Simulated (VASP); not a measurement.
All values below come from PBE GGA, VASP's PBE PAW potentials (set 64) (plane waves; VASP).

The input files of a VASP run:

File POSCAR:
```
BP
1.0
  0.0000000000   2.2323060000   2.2323060000
  2.2323060000   0.0000000000   2.2323060000
  2.2323060000   2.2323060000   0.0000000000
B P
1 1
Cartesian
  0.0000000000   0.0000000000   0.0000000000
  1.1161530000   1.1161530000   1.1161530000
```

**INCAR**
```
SYSTEM  =  BP
PREC  =  Accurate; ENCUT  =  400; LREAL  =  .False.
LASPH  =  .True.
EDIFF  =  1E-6; NELM  =  100; ALGO  =  Normal
ISMEAR  =  0; SIGMA  =  0.01
GGA  =  PE
ISIF  =  2
LWAVE  =  .False.; LCHARG  =  .False.
```

File KPOINTS:
```
Automatic mesh
0
Gamma
13 13 13
0 0 0
```

POTCAR, in this order: B P (PBE.64 set). Program: vasp_std.

The resulting files:

### OSZICAR
```
       N       E                     dE             d eps       ncg     rms          rms(c)
DAV:   1     0.446338095064E+01    0.44634E+01   -0.36845E+03  1376   0.743E+02
DAV:   2    -0.135482765909E+02   -0.18012E+02   -0.17000E+02  2136   0.952E+01
DAV:   3    -0.137094206676E+02   -0.16114E+00   -0.16114E+00  1512   0.119E+01
DAV:   4    -0.137097969247E+02   -0.37626E-03   -0.37626E-03  2176   0.575E-01
DAV:   5    -0.137097970205E+02   -0.95842E-07   -0.95841E-07  1584   0.835E-03    0.774E+00
DAV:   6    -0.130087947064E+02    0.70100E+00   -0.18096E+00  1496   0.750E+00    0.421E+00
DAV:   7    -0.129019950583E+02    0.10680E+00   -0.31443E-01  2040   0.340E+00    0.136E+00
DAV:   8    -0.128933861887E+02    0.86089E-02   -0.29671E-02  1432   0.119E+00    0.238E-01
DAV:   9    -0.128936913779E+02   -0.30519E-03   -0.47814E-04  2016   0.207E-01    0.141E-01
DAV:  10    -0.128938798554E+02   -0.18848E-03   -0.27265E-04  1520   0.131E-01    0.264E-02
DAV:  11    -0.128938903152E+02   -0.10460E-04   -0.13191E-05  1880   0.317E-02    0.347E-02
DAV:  12    -0.128938910140E+02   -0.69878E-06   -0.30028E-06  1440   0.115E-02
   1 F= -.12893891E+02 E0= -.12893891E+02  d E =-.346843E-74
```

### OUTCAR
```
------------------------ aborting loop because EDIFF is reached ----------------------------------------
  FORCE on cell =-STRESS in cart. coord.  units (eV):
  Direction    XX          YY          ZZ          XY          YZ          ZX
  --------------------------------------------------------------------------------------
  Total        1.3587239      1.3587239      1.3587239      0.0000000     -0.0000000     -0.0000000
  in kB       97.8476968     97.8476968     97.8476968      0.0000000     -0.0000000     -0.0000000
  external PRESSURE =      97.8476968 kB  Pullay stress =       0.0000000 kB
  volume of cell :       22.25
      direct lattice vectors                 reciprocal lattice vectors
     0.000000000  2.232306000  2.232306000    -0.223983629  0.223983629  0.223983629
     2.232306000  0.000000000  2.232306000     0.223983629 -0.223983629  0.223983629
     2.232306000  2.232306000  0.000000000     0.223983629  0.223983629 -0.223983629
  FREE ENERGIE OF THE ION-ELECTRON SYSTEM (eV)
  ---------------------------------------------------
  free  energy   TOTEN  =       -12.8938910140 eV

  energy  without entropy=      -12.8938910140  energy(sigma->0) =      -12.89389101
```
(Selected blocks of OUTCAR.)

At this cut-off the stress carries a Pulay error, which pulls relaxed volumes low.

The structure comes from a computed database's BP entry; how it stands against other phases isn't given here. This zinc-blende cell was scaled to below its equilibrium volume and held fixed, hence the large positive pressure.
